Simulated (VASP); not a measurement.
# GaAs: time-dependent DFT spectra

Wanted: excitation energies of GaAs by functional. The cell is of the zinc-blende type, one of the forms listed for this formula. The start is a cell from a database of measured crystal structures.

Method: PBE; plane waves and PAW (As, Ga_d), in the first sound run; inputs show where later runs differ, in VASP 6.6.1.

## (1) The structure

It takes space group F-43m (No. 216, cubic). The conventional cell has a = 5.654 Å, b = 5.654 Å, c = 5.654 Å, α = 90.00°, β = 90.00°, γ = 90.00°. Nearest to As lie 4 Ga at 2.45 Å. Nearest to Ga lie 4 As at 2.45 Å. Farther neighbours are not listed.

Coordinates:

```cif
data_structure
_symmetry_space_group_name_H-M 'F-43m'
_symmetry_Int_Tables_number 216
_cell_length_a 5.6537
_cell_length_b 5.6537
_cell_length_c 5.6537
_cell_angle_alpha 90.000
_cell_angle_beta 90.000
_cell_angle_gamma 90.000
_cell_volume 180.72
loop_
_atom_site_label
_atom_site_type_symbol
_atom_site_symmetry_multiplicity
_atom_site_Wyckoff_symbol
_atom_site_fract_x
_atom_site_fract_y
_atom_site_fract_z
_atom_site_occupancy
As1 As 4 c 0.25000 0.25000 0.25000 1
Ga1 Ga 4 a 0.00000 0.00000 0.00000 1
```

## (2) Ground state at PBE

The orbitals come from a self-consistent PBE run. A small SIGMA keeps every occupation at zero or full.

The input, INCAR:

```
SYSTEM = GaAs
PREC = Accurate
ENCUT = 300
EDIFF = 1E-08
NELM = 100
ISMEAR = 0
SIGMA = 0.01
LREAL = .FALSE.
ALGO = Normal
GGA = PE
NBANDS = 15
LORBIT = 11
LWAVE = .TRUE.
LCHARG = .FALSE.
KPAR = 4
```

The input, POSCAR:

```
GaAs
1.0
    0.0000000000      2.8268500000      2.8268500000
    2.8268500000      0.0000000000      2.8268500000
    2.8268500000      2.8268500000      0.0000000000
As Ga
1 1
Direct
    0.7500000000      0.7500000000      0.7500000000
    0.0000000000      0.0000000000      0.0000000000
```

The input, KPOINTS:

```
Automatic mesh
0
Gamma
5 5 5
0 0 0
```

PAW data sets: As and Ga_d (PBE family, release 64).

Run with:

```
$ mpirun -np 4 vasp_std
```

The log of the run:

```text
[banner, memory and clock lines left out]
running    4 mpi-ranks, on    1 nodes
 distrk:  each k-point on    1 cores,    4 groups
 distr:  one band on    1 cores,    1 groups

 POSCAR found type information on POSCAR AsGa
 POSCAR found :  2 types and       2 ions
 LDA part: xc-table for (Slater+PW92), standard interpolation
 POSCAR, INCAR and KPOINTS ok, starting setup
 FFT: planning ... GRIDC
 FFT: planning ... GRID_SOFT
 FFT: planning ... GRID
 WAVECAR not read
 entering main loop
       N       E                     dE             d eps       ncg     rms          rms(c)
DAV:   1     0.643864689318E+02    0.64386E+02   -0.70991E+03   300   0.123E+03
DAV:   2    -0.385765622698E+01   -0.68244E+02   -0.66065E+02   328   0.244E+02
DAV:   3    -0.829849602631E+01   -0.44408E+01   -0.44327E+01   363   0.561E+01
DAV:   4    -0.835774038212E+01   -0.59244E-01   -0.59241E-01   365   0.722E+00
DAV:   5    -0.835846373398E+01   -0.72335E-03   -0.72334E-03   377   0.674E-01    0.294E+00
DAV:   6    -0.820497480191E+01    0.15349E+00   -0.23294E-01   464   0.825E+00    0.178E+00
DAV:   7    -0.818448166586E+01    0.20493E-01   -0.67919E-02   406   0.190E+00    0.580E-01
DAV:   8    -0.818558393394E+01   -0.11023E-02   -0.11246E-02   349   0.124E+00    0.106E-01
DAV:   9    -0.818600930350E+01   -0.42537E-03   -0.10325E-03   321   0.392E-01    0.524E-02
DAV:  10    -0.818608661012E+01   -0.77307E-04   -0.76997E-05   386   0.923E-02    0.287E-02
DAV:  11    -0.818614320362E+01   -0.56594E-04   -0.79082E-05   300   0.684E-02    0.288E-03
DAV:  12    -0.818614359501E+01   -0.39138E-06   -0.13314E-06   405   0.164E-02    0.130E-03
DAV:  13    -0.818614390466E+01   -0.30965E-06   -0.49698E-07   321   0.459E-03    0.616E-04
DAV:  14    -0.818614390209E+01    0.25739E-08   -0.58770E-09   318   0.729E-04
   1 F= -.81861439E+01 E0= -.81861439E+01  d E =-.130737E-23
 writing wavefunctions
```

Elapsed: 2.4 s, on 4 MPI ranks of AMD EPYC 7R43, shared host; peak memory 0.41 GiB.

The logs omit lines about the potential files and the build; timing stands in the text.

From OUTCAR (step 2):

```text
ion  position               nearest neighbor table
   1  0.750  0.750  0.750-   2 2.45   2 2.45   2 2.45   2 2.45
   2  0.000  0.000  0.000-   1 2.45   1 2.45   1 2.45   1 2.45

  LATTYP: Found a face centered cubic cell.
 ALAT       =     5.6537000000

 Subroutine GETGRP returns: Found 24 space group operations
 (whereof 24 operations were pure point group operations)

The static configuration has the point symmetry T_d .

 Found     10 irreducible k-points:

   k-points           NKPTS =     10   k-points in BZ     NKDIM =     10   number of bands    NBANDS=     15

   dimension x,y,z NGX =    24 NGY =   24 NGZ =   24
   dimension x,y,z NGXF=    48 NGYF=   48 NGZF=   48

   ENCUT  =  300.0 eV  22.05 Ry    4.70 a.u.   5.65  5.65  5.65*2*pi/ulx,y,z

   NELECT =      18.0000    total number of electrons

 k-points in reciprocal lattice and weights: Automatic mesh
   0.00000000  0.00000000  0.00000000       0.008
   0.20000000  0.00000000  0.00000000       0.064
   0.40000000  0.00000000  0.00000000       0.064
   0.20000000  0.20000000  0.00000000       0.048
   0.40000000  0.20000000  0.00000000       0.192
  -0.40000000  0.20000000  0.00000000       0.192
  -0.20000000  0.20000000  0.00000000       0.096
   0.40000000  0.40000000  0.00000000       0.048
  -0.40000000  0.40000000  0.00000000       0.096
  -0.40000000  0.40000000  0.20000000       0.192

 average (electrostatic) potential at core
       1 -50.2812       2 -66.3849

 E-fermi :   4.0214

 k-point     1 :       0.0000    0.0000    0.0000
  band No.  band energies     occupation
    ...
      5     -10.7891      2.00000
      6      -8.7759      2.00000
      7       3.9535      2.00000
      8       3.9535      2.00000
      9       3.9535      2.00000
     10       4.4649      0.00000
     11       7.6623      0.00000
     12       7.6623      0.00000
     13       7.6623      0.00000
     14      11.5340      0.00000
    ...

 k-point     2 :       0.2000    0.0000    0.0000
  band No.  band energies     occupation
    ...
      5     -10.7891      2.00000
      6      -8.3203      2.00000
      7       0.6494      2.00000
      8       3.4495      2.00000
      9       3.4495      2.00000
     10       5.5249      0.00000
     11       8.3600      0.00000
     12       8.3600      0.00000
     13       9.1084      0.00000
     14      12.9004      0.00000
    ...

 k-point     3 :       0.4000    0.0000    0.0000
  band No.  band energies     occupation
    ...
      5     -10.7861      2.00000
      6      -7.2730      2.00000
      7      -2.1985      2.00000
      8       2.8868      2.00000
      9       2.8868      2.00000
     10       5.0203      0.00000
     11       8.6069      0.00000
     12       8.6069      0.00000
     13      11.6803      0.00000
     14      13.2216      0.00000
    ...

  Total        0.9714622      0.9714622      0.9714622      0.0000000      0.0000000      0.0000000
  in kB       34.4507135     34.4507135     34.4507135      0.0000000      0.0000000      0.0000000
  external PRESSURE =      34.4507135 kB  Pullay stress =       0.0000000 kB

  energy-cutoff  :      300.00
  volume of cell :       45.18
      direct lattice vectors                 reciprocal lattice vectors
     0.000000000  2.826850000  2.826850000    -0.176875321  0.176875321  0.176875321
     2.826850000  0.000000000  2.826850000     0.176875321 -0.176875321  0.176875321
     2.826850000  2.826850000  0.000000000     0.176875321  0.176875321 -0.176875321

 POSITION                                       TOTAL-FORCE (eV/Angst)
 -----------------------------------------------------------------------------------
      4.24027      4.24027      4.24027        -0.000000     -0.000000     -0.000000
      0.00000      0.00000      0.00000         0.000000      0.000000      0.000000
 -----------------------------------------------------------------------------------
    total drift:                               -0.000007     -0.000007     -0.000007

  FREE ENERGIE OF THE ION-ELECTRON SYSTEM (eV)
  ---------------------------------------------------
  free  energy   TOTEN  =        -8.1861439021 eV

  energy  without entropy=       -8.1861439021  energy(sigma->0) =       -8.18614390

 total charge
# of ion       s       p       d       tot
------------------------------------------
    1        1.202   1.611   0.031   2.845
    2        0.874   0.808   9.994  11.675
--------------------------------------------------
tot          2.077   2.419  10.024  14.520

[... 3 further parts left out ...]
```

The gap is read on the k-mesh alone, so it is an upper bound where the band edges lie off the mesh.

A gap read on the k-mesh alone can miss the band edges.

This step gave:

* free energy (TOTEN): -8.186 eV
* Fermi energy: 4.021 eV
* pressure: 3.445 GPa
* gap on the k-mesh: 0.5114 eV
* least direct gap on the k-mesh: 0.5114 eV

## (3) Empty bands, functional PBE

ALGO = Exact diagonalises the converged Hamiltonian in one step, and LOPTICS writes the k-derivatives of the orbitals (WAVEDER), which give the transition dipoles.

The input, INCAR:

```
SYSTEM = GaAs
PREC = Accurate
ENCUT = 300
ISMEAR = 0
SIGMA = 0.01
LREAL = .FALSE.
GGA = PE
NBANDS = 28
ALGO = Exact
NELM = 1
LWAVE = .TRUE.
LCHARG = .FALSE.
LOPTICS = .TRUE.
NEDOS = 1000
CSHIFT = 0.1
```

POSCAR is that of step 2.

KPOINTS is that of step 2.

Run with:

```
$ mpirun -np 4 vasp_std
```

The log of the run:

```text
[banner, memory and clock lines left out]
running    4 mpi-ranks, on    1 nodes
 distrk:  each k-point on    4 cores,    1 groups
 distr:  one band on    1 cores,    4 groups

 POSCAR found type information on POSCAR AsGa
 POSCAR found :  2 types and       2 ions
 LDA part: xc-table for (Slater+PW92), standard interpolation
 found WAVECAR, reading the header
  number of bands has changed, file:    15 present:    28
  trying to continue reading WAVECAR, but it might fail
 POSCAR, INCAR and KPOINTS ok, starting setup
 FFT: planning ... GRIDC
 FFT: planning ... GRID_SOFT
 FFT: planning ... GRID
 reading WAVECAR
 random initialization beyond band           15
 the WAVECAR file was read successfully
 initial charge from wavefunction
 entering main loop
       N       E                     dE             d eps       ncg     rms          rms(c)
DIA:   1    -0.818614393318E+01   -0.81861E+01    0.00000E+00     0   0.000E+00
   1 F= -.81861439E+01 E0= -.81861439E+01  d E =-.263388E-24
 writing wavefunctions
 optical routines
 imaginary and real dielectric function
 recalculating local potential from charge density
 direction            1
 direction            2
 direction            3
```

It took 3 s on 4 MPI ranks; peak memory 0.38 GiB; 9.7 s of CPU time.

From OUTCAR (step 3):

```text
The static configuration has the point symmetry T_d .

 Found     10 irreducible k-points:

   k-points           NKPTS =     10   k-points in BZ     NKDIM =     10   number of bands    NBANDS=     28

   NELECT =      18.0000    total number of electrons

 E-fermi :   4.0226

 k-point     1 :       0.0000    0.0000    0.0000
  band No.  band energies     occupation
    ...
      5     -10.7891      2.00000
      6      -8.7760      2.00000
      7       3.9535      2.00000
      8       3.9535      2.00000
      9       3.9535      2.00000
     10       4.4649      0.00000
     11       7.6623      0.00000
     12       7.6623      0.00000
     13       7.6623      0.00000
     14      11.5340      0.00000
    ...

 k-point     3 :       0.4000    0.0000    0.0000
  band No.  band energies     occupation
    ...
      5     -10.7862      2.00000
      6      -7.2731      2.00000
      7      -2.1985      2.00000
      8       2.8867      2.00000
      9       2.8867      2.00000
     10       5.0203      0.00000
     11       8.6069      0.00000
     12       8.6069      0.00000
     13      11.6804      0.00000
     14      13.2216      0.00000
    ...

  Total        0.9717960      0.9717960      0.9717960     -0.0000000      0.0000000     -0.0000000
  in kB       34.4625499     34.4625499     34.4625499     -0.0000000      0.0000000     -0.0000000
  external PRESSURE =      34.4625499 kB  Pullay stress =       0.0000000 kB

 POSITION                                       TOTAL-FORCE (eV/Angst)
 -----------------------------------------------------------------------------------
      4.24027      4.24027      4.24027         0.000000      0.000000     -0.000000
      0.00000      0.00000      0.00000        -0.000000     -0.000000      0.000000
 -----------------------------------------------------------------------------------
    total drift:                               -0.000007     -0.000007     -0.000007

  FREE ENERGIE OF THE ION-ELECTRON SYSTEM (eV)
  ---------------------------------------------------
  free  energy   TOTEN  =        -8.1861439332 eV

  energy  without entropy=       -8.1861439332  energy(sigma->0) =       -8.18614393

 plasma frequency squared (from intraband transitions) (eV^2)
  --------------------------------------------------------------------------------------
       0.000      -0.000       0.000
      -0.000       0.000      -0.000
       0.000      -0.000       0.000

[... 10 parts as in an earlier step ...]

[... 2 further parts left out ...]
```

WAVECAR now holds 28 bands for 18 electrons. Its independent-particle dielectric tensor has xx, yy, zz = 78.8, 78.8, 78.8 on this mesh, which isn't tested for convergence in mesh or bands and lacks local fields. A value this large is set by the few k points at the smallest gap, and it enters the screening of any GW step.

## (4) Casida equation on PBE

This step: time-dependent PBE, Casida form; plane waves and PAW (As, Ga_d) (VASP 6.6.1).

The Casida equation, in the Tamm-Dancoff approximation (ANTIRES = 0), couples the pairs by a local exchange-correlation kernel; a semilocal kernel is short-ranged. On this coarse mesh the spectra break into peaks of single stars of k points, and those at the smallest gap weigh too much.

The input, INCAR:

```
SYSTEM = GaAs
PREC = Accurate
ENCUT = 300
ISMEAR = 0
SIGMA = 0.01
LREAL = .FALSE.
GGA = PE
NBANDS = 28
ALGO = TDHF
NBANDSO = 4
NBANDSV = 4
OMEGAMAX = 25
NEDOS = 1000
CSHIFT = 0.1
PRECFOCK = Fast
LWAVE = .FALSE.
LCHARG = .FALSE.
ANTIRES = 0
LFXC = .TRUE.
LADDER = .FALSE.
```

POSCAR is that of step 3.

KPOINTS is that of step 3.

Run with:

```
$ mpirun -np 4 vasp_std
```

The log of the run:

```text
[banner, memory and clock lines left out]
running    4 mpi-ranks, on    1 nodes
 distrk:  each k-point on    4 cores,    1 groups
 distr:  one band on    1 cores,    4 groups

 POSCAR found type information on POSCAR AsGa
 POSCAR found :  2 types and       2 ions
|                                                                             |
|           W    W    AA    RRRRR   N    N  II  N    N   GGGG   !!!           |
|           W    W   A  A   R    R  NN   N  II  NN   N  G    G  !!!           |
|           W    W  A    A  R    R  N N  N  II  N N  N  G       !!!           |
|           W WW W  AAAAAA  RRRRR   N  N N  II  N  N N  G  GGG   !            |
|           WW  WW  A    A  R   R   N   NN  II  N   NN  G    G                |
|           W    W  A    A  R    R  N    N  II  N    N   GGGG   !!!           |
|                                                                             |
|     The default for ENCUTGWSOFT is different in this version of VASP.       |
|     please manually set ENCUTGWSOFT =200 in the INCAR file.                 |
|                                                                             |

 LDA part: xc-table for (Slater+PW92), standard interpolation
 found WAVECAR, reading the header
 POSCAR, INCAR and KPOINTS ok, starting setup
 FFT: planning ... GRIDC
 FFT: planning ... GRID_SOFT
 FFT: planning ... GRID
 reading WAVECAR
 the WAVECAR file was read successfully
 initial charge from wavefunction
 available memory per node:    187.05 GB, setting MAXMEM to    191540

 The Fermi energy was updated, please check that it is located mid-gap
 values below the HOMO (VB) or above the LUMO (CB) will cause erroneous energies
 E-fermi :   4.2092

 the WAVEDER file was read successfully
 responsefunction array rank=     296
 LDA part: xc-table for (Slater+PW92), standard interpolation

 min. memory requirement per mpi rank     60.4 MB, per node    241.7 MB

 Doing            0  frequencies on each core in blocks of            0
 parallelization over k-points
 Using distributed matrix
 Using distributed eigensolver
 allocating two-electron 4 orbital integral table    4    4    4    4
 BSE setting up matrix
 available memory per node:    187.01 GB, setting MAXMEM to    191498
 Calculate matrix elements of the BSE Hamiltonian:
 Workload is divided into blocks of two-electron 4 orbital integrals computed in
  parallel.
 Each block/integral has dimensions  of (   4,   4,   4,   4) orbitals
 Total number of blocks/integrals:                 7875
 Number of spins:                                     1
 Number of kpoints:                                 125
 Spin channel:                                        1
  Number of blocks of unoccupied bands:               1
  Number of blocks of occupied bands:                 1
 Number of rows/columns of blocks:                  125

                                                        Time (sec)
               Integrals                 Ranks       Real         CPU
  [         1 -        500/      7875]     4         0.43        0.00
  [       501 -       1000/      7875]     4         0.87        0.00
  [      1001 -       1500/      7875]     4         1.30        0.00
  [      1501 -       2000/      7875]     4         1.74        0.00
  [      2001 -       2500/      7875]     4         2.18        0.00
  [      2501 -       3000/      7875]     4         2.61        0.00
  [      3001 -       3500/      7875]     4         3.04        0.00
  [      3501 -       4000/      7875]     4         3.47        0.00
  [      4001 -       4500/      7875]     4         3.91        0.00
  [      4501 -       5000/      7875]     4         4.35        0.00
  [      5001 -       5500/      7875]     4         4.79        0.00
  [      5501 -       6000/      7875]     4         5.22        0.00
  [      6001 -       6500/      7875]     4         5.66        0.00
  [      6501 -       7000/      7875]     4         6.11        0.00
  [      7001 -       7500/      7875]     4         6.60        0.00
  [      7501 -       7600/      7875]     4         6.70        0.00
  [      7601 -       7625/      7875]     1         6.80        0.00
  [      7626 -       7725/      7875]     4         6.89        0.00
  [      7726 -       7750/      7875]     1         6.99        0.00
  [      7751 -       7850/      7875]     4         7.09        0.00
  [      7851 -       7870/      7875]     4         7.11        0.00
  [      7871 -       7874/      7875]     4         7.12        0.00
  [      7875 -       7875/      7875]     1         7.12        0.00

 BSE redistributing all elements
 BSE diagonalizing matrix PDSYEVX_ZHEEVX_DESC
 BSE calculating oscillator strength
```

Elapsed: 11 s, on 4 MPI ranks; peak memory 0.65 GiB; 42 s of CPU time.

OUTCAR, selected parts (step 4):

```text
The static configuration has the point symmetry T_d .

 Found     10 irreducible k-points:

   k-points           NKPTS =     10   k-points in BZ     NKDIM =    125   number of bands    NBANDS=     28

   NELECT =      18.0000    total number of electrons

 E-fermi :   4.2092

[... 7 parts as in an earlier step ...]
```

This step gave:

```
lowest excitation : 0.5176 eV
```

The imaginary dielectric function, xx has structure finer than the step of the table below, so its rows give means over 0.5 eV, whole bins alone (the curve runs from 0 to 25 eV). Peaks (eV: height): 0.50: 153, 2.13: 101, 4.18: 51.8.

From 4 filled and 4 empty bands alone, without any pair above OMEGAMAX = 25 eV, so strength is missing wherever others contribute; lines are broadened by CSHIFT, which also makes the tail under the first line. Table of imaginary dielectric function, xx by photon energy; means over each step:

photon energy (eV), imaginary dielectric function, xx and a bar:
```
      0.5         74 ##############################
      1.0          9 ####
      1.5          5 ##
      2.0         48 ###################
      2.5         13 #####
      3.0          4 #
      3.5         17 #######
      4.0         36 ##############
      4.5         20 ########
      5.0          8 ###
      5.5          5 ##
      6.0          5 ##
      6.5          5 ##
      7.0          3 #
      7.5          5 ##
      8.0          5 ##
      8.5          4 ##
      9.0          3 #
      9.5          1 
     10.0          0 
     10.5          0 
     11.0          1 
     11.5          1 
     12.0          1 
     12.5          0 
     13.0          0 
     13.5          0 
     14.0          0 
     14.5          0 
     15.0          0 
     15.5          0 
     16.0          0 
     16.5          0 
     17.0          0 
     17.5          0 
     18.0          0 
     18.5          0 
     19.0          0 
     19.5          0 
     20.0          0 
     20.5          0
```

The lowest excitation lies at 0.518 eV, +6 meV against the direct gap of these orbitals. Peak heights aren't converged with the mesh, least of all at the onset.

[end of part 1 of 4]

[Lines on the potential files, build, host, timing and source positions are cut from VASP's logs without a mark.]

[Logs are printed without paths, hosts, clocks, repeated set-up lines and the standing remarks that a program may print on its own settings, such as how far it seeks lower states.]

[Hosts, paths, dates, database ids (printed as entryN), source tags and the programs' standing remarks are cut or masked in the printed files.]

[Pressures printed for these runs are not shown converged in the cutoff: they can be off by several GPa and have the wrong sign.]

[In band tables of VASP the shares of atoms and orbitals are scaled to a sum of 1 inside the atoms' spheres.]
